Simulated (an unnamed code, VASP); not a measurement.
**One calculation of HfB3Ir, two programs**

```xyz
5
Lattice="3.6869 0.0000 0.0000 0.0000 3.6869 0.0000 0.0000 0.0000 3.6869" Properties=species:S:1:pos:R:3 pbc="T T T"
Hf    0.0000    0.0000    0.0000
B     0.0000    1.8435    1.8435
B     1.8435    1.8435    0.0000
B     1.8435    0.0000    1.8435
Ir    1.8435    1.8435    1.8435
```

Change from the starting cell: species swapped into the Mn3ZnC type (Pm-3m, No. 221).

Alike in both runs: task relaxation of cell and atoms; functional PBE; k mesh 6 × 6 × 6; occupations gaussian, width 0.1 eV; no spin polarisation.

|  | VASP | unnamed code |
| --- | --- | --- |
| version | VASP 6.6.1 | unnamed code |
| potentials or method | VASP PAW PBE potentials, release 64 (Hf_pv, B, Ir) | scalar-relativistic, plane waves, PAW |
| plane-wave cutoff (eV) | 600 | 420 |
| valence electrons in the cell | 28 | 52 |

```csv
,VASP,unnamed code,unnamed code less VASP
"gap on the k mesh at the Fermi level, each at its own relaxed structure (eV)",none,none,-
relaxed volume (Å³/atom),13.26,13.23,-0.024
relaxed cell length with the largest relative difference (Å),4.047,4.045,-0.0025
energy change over the relaxation (meV/atom),-669,-655,+14.4
```

A gap of «none» marks a metal or a gap that the smearing closes. The two sets of potentials don't hold the same shells in valence.

Caveats: the volume moved by over 15 %. Spin-orbit coupling is left out, which matters for the levels of Hf, Ir.

Run times:

- unnamed code: 12 s of wall time on 1 thread of an Intel Xeon 6975P-C (Granite Rapids), started by `dft run input.yaml --threads 1 --pin off --max-ram 2048MiB --backend cpu --events-out ev --progress --plain --runs-dir out`.

Each run was timed once on a host shared with other jobs, which can slow it. The unnamed code's time covers its whole relaxation, of 8 steps. The unnamed code was a development build. These times show the scale of the cost.
